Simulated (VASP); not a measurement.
# 1T-SnS2 monolayer and its bilayer, part 2 of 8

What are the lattice, gap and band positions of 1T-SnS2 monolayer, and what does a second sheet change?

VASP 6.6.1, plane waves and PAW; the level of theory is named at each step.

So far, gap on the k-mesh (eV): step 2 (a second relaxation) 1.64.

## (3) Vacuum level and density of states

Level of this step: PBE with D3(BJ); plane waves and PAW (Sn, S) (VASP).

A static run writes the electrostatic potential without exchange and correlation (LVHAR), which is flat in the vacuum and gives the level to count from. The dipole correction cancels the field that unlike faces would set up across the vacuum.

INCAR reads:

```
SYSTEM = SnS2
PREC = Normal
ENCUT = 350
EDIFF = 1E-06
NELM = 120
ISMEAR = 0
SIGMA = 0.03
LREAL = .FALSE.
ALGO = Fast
GGA = PE
IVDW = 12
NBANDS = 14
LORBIT = 11
LWAVE = .FALSE.
LCHARG = .TRUE.
IDIPOL = 3
LDIPOL = .TRUE.
DIPOL = 0.5 0.5 0.5
LVHAR = .TRUE.
LVACPOTAV = .TRUE.
NEDOS = 1500
LELF = .TRUE.
```

POSCAR reads:

```
SnS2
1.0
    3.6605172478      0.0000000000      0.0000000000
   -1.8302586239      3.1701009276      0.0000000000
    0.0000000000      0.0000000000     22.0000000000
Sn S
1 2
Direct
    0.0000000000      0.0000000000      0.5000000000
    0.3333333333      0.6666666667      0.4325208170
    0.6666666667      0.3333333333      0.5674791830
```

KPOINTS reads:

```
Automatic mesh
0
Gamma
9 9 1
0 0 0
```

KPOINTS_OPT reads:

```
Line mode
14
Line-mode
Reciprocal
  0.00000000   0.00000000   0.00000000 GAMMA
  0.50000000   0.00000000   0.00000000 M

  0.50000000   0.00000000   0.00000000 M
  0.33333333   0.33333333   0.00000000 K

  0.33333333   0.33333333   0.00000000 K
  0.00000000   0.00000000   0.00000000 GAMMA
```

PAW data sets: Sn and S (PBE family, release 64).

Launch:

```sh
$ mpirun -np 4 vasp_std
```

Log:

```text
[banner, memory and clock lines left out]
running    4 mpi-ranks, on    1 nodes
 distrk:  each k-point on    4 cores,    1 groups
 distr:  one band on    1 cores,    4 groups

 POSCAR found type information on POSCAR SnS
 POSCAR found :  2 types and       3 ions
 LDA part: xc-table for (Slater+PW92), standard interpolation
|                                                                             |
|           W    W    AA    RRRRR   N    N  II  N    N   GGGG   !!!           |
|           W    W   A  A   R    R  NN   N  II  NN   N  G    G  !!!           |
|           W    W  A    A  R    R  N N  N  II  N N  N  G       !!!           |
|           W WW W  AAAAAA  RRRRR   N  N N  II  N  N N  G  GGG   !            |
|           WW  WW  A    A  R   R   N   NN  II  N   NN  G    G                |
|           W    W  A    A  R    R  N    N  II  N    N   GGGG   !!!           |
|                                                                             |
|     The number of bands has been changed from the values supplied in        |
|     The orbitals not found in the WAVECAR file will be initialized with     |
|     random numbers, which is usually adequate. For correlated               |
|     calculations, however, you should redo the groundstate calculation.     |
|     I found NBANDS = 14. Now, NBANDS = 16.                                  |
|                                                                             |

 POSCAR, INCAR and KPOINTS ok, starting setup
 FFT: planning ... GRIDC
 FFT: planning ... GRID_SOFT
 FFT: planning ... GRID
 WAVECAR not read
 entering main loop
       N       E                     dE             d eps       ncg     rms          rms(c)
DAV:   1     0.988399645215E+02    0.98840E+02   -0.39289E+03   392   0.508E+02
DAV:   2    -0.116224888021E+01   -0.10000E+03   -0.91014E+02   616   0.121E+02
DAV:   3    -0.135232042823E+02   -0.12361E+02   -0.12175E+02   520   0.503E+01
DAV:   4    -0.138079640235E+02   -0.28476E+00   -0.28451E+00   448   0.972E+00
DAV:   5    -0.138151044799E+02   -0.71405E-02   -0.71399E-02   552   0.156E+00    0.827E+00
RMM:   6    -0.133054699075E+02    0.50963E+00   -0.60039E-01   450   0.317E+00    0.563E+00
RMM:   7    -0.132619454660E+02    0.43524E-01   -0.48518E-01   457   0.304E+00    0.127E+00
RMM:   8    -0.132379320871E+02    0.24013E-01   -0.67883E-02   454   0.137E+00    0.229E-01
RMM:   9    -0.132380785524E+02   -0.14647E-03   -0.66237E-03   496   0.553E-01    0.130E-01
RMM:  10    -0.132380996189E+02   -0.21067E-04   -0.12318E-03   527   0.221E-01    0.454E-02
RMM:  11    -0.132381941349E+02   -0.94516E-04   -0.25629E-04   508   0.975E-02    0.749E-02
RMM:  12    -0.132381880054E+02    0.61295E-05   -0.77639E-05   487   0.553E-02    0.121E-02
RMM:  13    -0.132382074093E+02   -0.19404E-04   -0.27091E-05   534   0.294E-02    0.706E-03
RMM:  14    -0.132382311992E+02   -0.23790E-04   -0.48720E-06   466   0.123E-02    0.210E-03
RMM:  15    -0.132382697550E+02   -0.38556E-04   -0.51256E-06   475   0.927E-03    0.678E-03
RMM:  16    -0.132382864915E+02   -0.16737E-04   -0.28991E-06   463   0.608E-03    0.640E-03
RMM:  17    -0.132382953073E+02   -0.88157E-05   -0.94020E-07   421   0.453E-03    0.145E-03
RMM:  18    -0.132382960219E+02   -0.71467E-06   -0.15679E-07   355   0.187E-03
|                                                                             |
|           W    W    AA    RRRRR   N    N  II  N    N   GGGG   !!!           |
|           W    W   A  A   R    R  NN   N  II  NN   N  G    G  !!!           |
|           W    W  A    A  R    R  N N  N  II  N N  N  G       !!!           |
|           W WW W  AAAAAA  RRRRR   N  N N  II  N  N N  G  GGG   !            |
|           WW  WW  A    A  R   R   N   NN  II  N   NN  G    G                |
|           W    W  A    A  R    R  N    N  II  N    N   GGGG   !!!           |
|                                                                             |
|     Did not find any points to average over, which means that no vacuum     |
|     field-free region was found. Please increase the size of  your cell     |
|     in the dimension of the dipole correction to obtain accurate            |
|     workfunction values.                                                    |
|                                                                             |

   1 F= -.13936180E+02 E0= -.13936180E+02  d E =-.101190E-12
 Start KPOINTS_OPT (optional k-point list driver)
k-point batch [1-12\42]
       N       E                     dE             ncg
DAV:   1    -0.435588165196E+03   -0.22325E+04      400
DAV:   2    -0.149060536448E+04   -0.10550E+04      600
DAV:   3    -0.162240381625E+04   -0.13180E+03      560
DAV:   4    -0.162526162120E+04   -0.28578E+01      416
DAV:   5    -0.162534366348E+04   -0.82042E-01      552
DAV:   6    -0.162534646053E+04   -0.27970E-02      496
DAV:   7    -0.162534651403E+04   -0.53504E-04      584
DAV:   8    -0.162534651511E+04   -0.10767E-05      424
DAV:   9    -0.162534651514E+04   -0.30674E-07      304
[...]
k-point batch [37-42\42]
       N       E                     dE             ncg
DAV:   1     0.177746804832E+04   -0.47471E+03      192
DAV:   2     0.128379515923E+04   -0.49367E+03      320
DAV:   3     0.121492336590E+04   -0.68872E+02      288
DAV:   4     0.121357383334E+04   -0.13495E+01      200
DAV:   5     0.121353188445E+04   -0.41949E-01      296
DAV:   6     0.121353030961E+04   -0.15748E-02      280
DAV:   7     0.121353027053E+04   -0.39084E-04      304
DAV:   8     0.121353027031E+04   -0.21979E-06      208
```

The job ended after 8.8 s (4 MPI ranks of Intel Xeon 6975P-C (Granite Rapids), shared host; peak memory 0.56 GiB).

OUTCAR, selected parts (step 3):

```text
The static configuration has the point symmetry D_3d.

 Found     12 irreducible k-points:

   k-points           NKPTS =     12   k-points in BZ     NKDIM =     12   number of bands    NBANDS=     16

   NELECT =      16.0000    total number of electrons

 E-fermi :  -3.8970

 k-point     1 :       0.0000    0.0000    0.0000
  band No.  band energies     occupation
    ...
      4      -4.9166      2.00000
      5      -4.5004      2.00000
      6      -4.5004      2.00000
      7      -4.1281      2.00000
      8      -4.1281      2.00000
      9      -1.5736      0.00000
     10      -0.1589      0.00000
     11       1.4504      0.00000
     12       1.4504      0.00000
     13       2.3075      0.00000
    ...

 k-point     2 :       0.1111    0.0000    0.0000
  band No.  band energies     occupation
    ...
      4      -5.4207      2.00000
      5      -4.8603      2.00000
      6      -4.8508      2.00000
      7      -4.6349      2.00000
      8      -4.0416      2.00000
      9      -1.1476      0.00000
     10       0.4409      0.00000
     11       1.2986      0.00000
     12       1.7418      0.00000
     13       2.4641      0.00000
    ...

 Edisp (eV)   -0.69788

  Total      -0.01846    -0.01846    -0.01900     0.00000     0.00000     0.00000
  in kB      -0.11584    -0.11584    -0.11923     0.00000     0.00000     0.00000
  external pressure =       -0.12 kB  Pullay stress =        0.00 kB

 POSITION                                       TOTAL-FORCE (eV/Angst)
 -----------------------------------------------------------------------------------
      0.00000      0.00000     11.00000        -0.000000      0.000000      0.000000
     -0.00000      2.11340      9.51546         0.000000      0.000000      0.003951
      1.83026      1.05670     12.48454         0.000000     -0.000000     -0.003951
 -----------------------------------------------------------------------------------
    total drift:                                0.000000      0.000000      0.000000

  FREE ENERGIE OF THE ION-ELECTRON SYSTEM (eV)
  ---------------------------------------------------
  free  energy   TOTEN  =       -13.9361802695 eV

  energy  without entropy=      -13.9361802695  energy(sigma->0) =      -13.93618027

 vacuum level on the upper side and lower side of the slab         2.717         2.717

[... 9 parts as in an earlier step ...]

[... 5 further parts left out ...]
```

Numbers from this step:

```
electronic cycles                                 : 18
Fermi energy                                      : -3.897 eV
least gap on mesh and path                        : 1.577 eV
least direct gap on mesh and path                 : 1.843 eV
vacuum levels                                     : 2.717, 2.717 eV
ionisation potentials of the upper and lower face : 6.755, 6.755 eV
electron affinities of the upper and lower face   : 5.178, 5.178 eV
```

Electronic bands along the path, in eV, zero at the valence-band top; v1 is the highest filled band, c1 the lowest empty one:

| point | v4 | v3 | v2 | v1 | c1 | c2 | c3 | c4 |
| --- | --- | --- | --- | --- | --- | --- | --- | --- |
| Γ | -0.46 | -0.46 | -0.09 | -0.09 | 2.46 | 3.88 | 5.49 | 5.49 |
| 0.46 of the way | -1.58 | -1.45 | -0.66 | -0.05 | 2.72 | 4.91 | 6.14 | 6.37 |
| M | -2.20 | -2.04 | -0.53 | -0.27 | 1.58 | 4.80 | 6.32 | 6.35 |
| 0.54 of the way | -3.10 | -2.39 | -0.76 | -0.49 | 2.39 | 5.89 | 6.16 | 6.75 |
| K | -3.55 | -3.13 | -0.67 | -0.67 | 2.66 | 6.13 | 6.13 | 7.58 |
| 0.46 of the way | -2.76 | -1.42 | -0.90 | -0.33 | 2.87 | 5.63 | 6.07 | 6.45 |
| Γ | -0.46 | -0.46 | -0.09 | -0.09 | 2.46 | 3.88 | 5.49 | 5.49 |

Of the projections kept (Sn, S), the largest for each band there; the rest of the weight can lie on other orbitals:

| point | v4 | v3 | v2 | v1 | c1 | c2 | c3 | c4 |
| --- | --- | --- | --- | --- | --- | --- | --- | --- |
| Γ | S 0.76 | S 0.76 | S 0.85 | S 0.85 | S 0.54 | Sn 0.74 | Sn 0.87 | Sn 0.87 |
| M | S 0.59 | S 0.70 | S 0.88 | S 0.87 | Sn 0.55 | Sn 0.61 | Sn 0.82 | Sn 0.69 |
| K | S 0.59 | S 0.54 | S 0.89 | S 0.89 | S 0.57 | Sn 0.55 | Sn 0.55 | Sn 0.66 |
| Γ | S 0.76 | S 0.76 | S 0.85 | S 0.85 | S 0.54 | Sn 0.74 | Sn 0.87 | Sn 0.87 |

Zero at the Fermi level. Table of planar average of the electrostatic potential by height:

| height (Å) | planar average of the electrostatic potential (eV) |
| --- | --- |
| 0.0 | 6.61 |
| 0.5 | 6.61 |
| 1.0 | 6.61 |
| 1.5 | 6.61 |
| 2.0 | 6.61 |
| 2.5 | 6.61 |
| 3.0 | 6.61 |
| 3.5 | 6.61 |
| 4.0 | 6.61 |
| 4.5 | 6.61 |
| 5.0 | 6.61 |
| 5.5 | 6.61 |
| 6.0 | 6.61 |
| 6.5 | 6.61 |
| 7.0 | 6.60 |
| 7.5 | 6.54 |
| 8.0 | 6.26 |
| 8.5 | 4.94 |
| 9.0 | -1.60 |
| 9.5 | -9.07 |
| 10.0 | -6.57 |
| 10.5 | -6.62 |
| 11.0 | -8.57 |
| 11.5 | -6.62 |
| 12.0 | -6.57 |
| 12.5 | -9.07 |
| 13.0 | -1.60 |
| 13.5 | 4.94 |
| 14.0 | 6.26 |
| 14.5 | 6.54 |
| 15.0 | 6.60 |
| 15.5 | 6.61 |
| 16.0 | 6.61 |
| 16.5 | 6.61 |
| 17.0 | 6.61 |
| 17.5 | 6.61 |
| 18.0 | 6.61 |
| 18.5 | 6.61 |
| 19.0 | 6.61 |
| 19.5 | 6.61 |
| 20.0 | 6.61 |
| 20.5 | 6.61 |
| 21.0 | 6.61 |
| 21.5 | 6.61 |

Density of states in the PAW spheres, an atom over height of the layer and energy from the Fermi level.

Values in states/eV, 22 rows by 3 columns, each cell a mean:
```
0.00 0.00 0.00
0.20 0.05 0.20
1.10 0.30 1.10
1.39 0.49 1.39
0.40 0.13 0.40
0.40 0.36 0.40
0.40 0.41 0.40
0.45 0.50 0.45
0.46 0.63 0.46
0.22 0.32 0.22
0.20 0.30 0.20
0.26 0.41 0.26
0.24 0.41 0.24
0.00 0.00 0.00
0.12 0.24 0.12
0.12 0.29 0.12
0.09 0.29 0.09
0.10 0.41 0.10
0.14 0.64 0.14
0.10 0.67 0.10
0.00 0.00 0.00
0.00 0.00 0.00
```
Columns: height of the layer (Å) from 9.5 to 12.5; rows upwards: energy from the Fermi level (eV) from -7.9 to 0.5.

Valence density in the ca plane at fractional y = 0.000, with atoms of Sn within 0.2 Å of it. It is the smooth field of the valence electrons, not physical close to the nuclei.

Ten even steps from '0' (-0.10 e/Å³) to '9' (0.37 e/Å³), each cell a mean:
```
22222222222222222223455313654322222222222222
22222222222222222233467556764332222222222222
22222222222222222235677666776532222222222222
22222222222222222357887556788753222222222222
22222222222222222358997545799853222222222222
22222222222222222358987555789753222222222222
22222222222222222346777666777643222222222222
22222222222222222234567666765432222222222222
22222222222222222223466434664322222222222222
22222222222222222223455202554322222222222222
```
Columns run along c (16.0 Å, from fractional 0.10 to 0.83 of the cell), rows up along a (3.7 Å). Atoms in or near the plane, at fractional coordinates: Sn at (0.50, 0.00).

ELF in the ca plane at fractional y = 0.000, with atoms of Sn within 0.2 Å of it. It is the smooth field of the valence electrons, not physical close to the nuclei.

Ten even steps from '0' (0.00) to '9' (0.76), each cell a mean:
```
00000000000000000000269999962100000000000000
00000000000000000012468999864210000000000000
00000000000000001356777777777653100000000000
00000000000010014689987434789986410000000000
00000000000000125899996313689998531000000000
00000000000000024799996323689997520000000000
00000000000000012567887656788775210000000000
00000000000000000124568888865431000000000000
00000000000000000001369999963100000000000000
00000000000000000000269999962000000000000000
```
Columns run along c (16.0 Å, from fractional 0.10 to 0.83 of the cell), rows up along a (3.7 Å). Atoms in or near the plane, at fractional coordinates: Sn at (0.50, 0.00).

The map of layer states is cut here 0.5 eV above the Fermi level, so it leaves out the states above that.

The vacuum level lies 6.76 eV above the highest filled level at the upper face; both faces agree, as the slab has next to no dipole.

The program found no field-free point at its default tolerance, but its printed level agrees with the flat part of the planar average.

## (4) The slab in a field, field -0.1

A field across the slab, with the atoms held, gives the electronic response: the dipole changes linearly with the field, and the energy has a linear term from the slab's own dipole and a quadratic one from its polarisability.

INCAR reads:

```
SYSTEM = SnS2
PREC = Normal
ENCUT = 350
EDIFF = 1E-06
NELM = 120
ISMEAR = 0
SIGMA = 0.03
LREAL = .FALSE.
ALGO = Fast
GGA = PE
IVDW = 12
NBANDS = 14
LORBIT = 11
LWAVE = .FALSE.
LCHARG = .FALSE.
KPAR = 4
IDIPOL = 3
LDIPOL = .TRUE.
DIPOL = 0.5 0.5 0.5
EFIELD = -0.1
```

POSCAR is that of step 3.

KPOINTS is that of step 3.

Launch:

```sh
$ mpirun -np 4 vasp_std
```

Log:

```text
[... set-up lines as in an earlier step ...]
 entering main loop
       N       E                     dE             d eps       ncg     rms          rms(c)
DAV:   1     0.105024425434E+03    0.10502E+03   -0.39502E+03   336   0.583E+02
DAV:   2     0.319745517138E+00   -0.10470E+03   -0.96587E+02   558   0.132E+02
DAV:   3    -0.134054960458E+02   -0.13725E+02   -0.13525E+02   438   0.584E+01
DAV:   4    -0.138123971569E+02   -0.40690E+00   -0.40434E+00   450   0.123E+01
DAV:   5    -0.138243203092E+02   -0.11923E-01   -0.11918E-01   434   0.214E+00    0.831E+00
RMM:   6    -0.133070238289E+02    0.51730E+00   -0.64077E-01   370   0.370E+00    0.562E+00
RMM:   7    -0.132645132305E+02    0.42511E-01   -0.55060E-01   379   0.360E+00    0.130E+00
RMM:   8    -0.132395013037E+02    0.25012E-01   -0.71631E-02   395   0.161E+00    0.263E-01
RMM:   9    -0.132396628709E+02   -0.16157E-03   -0.84688E-03   437   0.672E-01    0.142E-01
RMM:  10    -0.132395900279E+02    0.72843E-04   -0.15783E-03   444   0.281E-01    0.491E-02
RMM:  11    -0.132396839615E+02   -0.93934E-04   -0.46880E-04   449   0.148E-01    0.314E-02
RMM:  12    -0.132397096669E+02   -0.25705E-04   -0.90838E-05   452   0.679E-02    0.194E-02
RMM:  13    -0.132397375754E+02   -0.27909E-04   -0.31658E-05   454   0.361E-02    0.480E-03
RMM:  14    -0.132397611044E+02   -0.23529E-04   -0.78480E-06   419   0.184E-02    0.572E-03
RMM:  15    -0.132398022116E+02   -0.41107E-04   -0.11617E-05   432   0.154E-02    0.952E-03
RMM:  16    -0.132398117306E+02   -0.95190E-05   -0.15248E-06   347   0.773E-03    0.449E-03
RMM:  17    -0.132398252600E+02   -0.13529E-04   -0.13479E-06   352   0.552E-03    0.133E-03
RMM:  18    -0.132398276058E+02   -0.23457E-05   -0.27757E-07   296   0.296E-03    0.531E-04
RMM:  19    -0.132398298126E+02   -0.22068E-05   -0.97947E-08   273   0.170E-03    0.231E-04
RMM:  20    -0.132398302333E+02   -0.42079E-06   -0.13746E-08   179   0.124E-03
   1 F= -.13937714E+02 E0= -.13937714E+02  d E =-.111025E-13
```

It took 4.8 s on 4 MPI ranks; peak memory 0.75 GiB; 16 s of CPU time.

Parts of OUTCAR (step 4):

```text
The static configuration has the point symmetry D_3d.

 Found     12 irreducible k-points:

   NELECT =      16.0000    total number of electrons

 dipolmoment           0.000000      0.000000     -0.030579 electrons x Angstroem

 E-fermi :  -3.8905

 k-point     1 :       0.0000    0.0000    0.0000
  band No.  band energies     occupation
    ...
      4      -4.9170      2.00000
      5      -4.5011      2.00000
      6      -4.5011      2.00000
      7      -4.1282      2.00000
      8      -4.1282      2.00000
      9      -1.5742      0.00000
     10      -0.1593      0.00000
     11       1.4500      0.00000
     12       1.4500      0.00000
     13       2.0551      0.00000
    ...

 k-point     2 :       0.1111    0.0000    0.0000
  band No.  band energies     occupation
    ...
      4      -5.4213      2.00000
      5      -4.8608      2.00000
      6      -4.8512      2.00000
      7      -4.6350      2.00000
      8      -4.0418      2.00000
      9      -1.1481      0.00000
     10       0.4404      0.00000
     11       1.2949      0.00000
     12       1.7414      0.00000
     13       2.2739      0.00000
    ...

 Edisp (eV)   -0.69788

  Total      -0.01772    -0.01772    -0.02037     0.00000    -0.00000     0.00000
  in kB      -0.11118    -0.11118    -0.12783     0.00000    -0.00000     0.00000
  external pressure =       -0.12 kB  Pullay stress =        0.00 kB

 POSITION                                       TOTAL-FORCE (eV/Angst)
 -----------------------------------------------------------------------------------
      0.00000      0.00000     11.00000        -0.000000     -0.000000      0.037345
     -0.00000      2.11340      9.51546        -0.000000      0.000000     -0.015426
      1.83026      1.05670     12.48454         0.000000      0.000000     -0.021920
 -----------------------------------------------------------------------------------
    total drift:                               -0.000000     -0.000000      0.000069

  FREE ENERGIE OF THE ION-ELECTRON SYSTEM (eV)
  ---------------------------------------------------
  free  energy   TOTEN  =       -13.9377144809 eV

  energy  without entropy=      -13.9377144809  energy(sigma->0) =      -13.93771448

 vacuum level on the upper side and lower side of the slab         3.452         1.824

 total charge
# of ion       s       p       d       tot
------------------------------------------
    1        1.229   1.549   0.391   3.168
    2        1.364   2.336   0.000   3.700
    3        1.365   2.332   0.000   3.697
--------------------------------------------------
tot          3.958   6.217   0.391  10.565

[... 8 parts as in an earlier step ...]

[... 5 further parts left out ...]
```

This step gave:

| Quantity | Value |
| --- | --- |
| electronic cycles | 20 |
| Fermi energy | -3.890 eV |
| dipole moment | 0, 0, -0.03058 e·Å |

VASP counts the dipole in electrons times Å, so a positive number points the physical dipole along −c. A positive EFIELD is likewise a physical field along −c.

Energy at zero smearing: -13.93771 eV.

(Continued in part 3 of 8.)

[Lines on the potential files, build, host, timing and source positions are cut from VASP's logs without a mark.]

[Logs are printed without paths, hosts, clocks, repeated set-up lines and the standing remarks that a program may print on its own settings, such as how far it seeks lower states.]

[Hosts, paths, dates, database ids (printed as entryN), source tags and the programs' standing remarks are cut or masked in the printed files.]

[Runs that stopped without an error message from VASP are left out.]

[In band tables of VASP the shares of atoms and orbitals are scaled to a sum of 1 inside the atoms' spheres.]
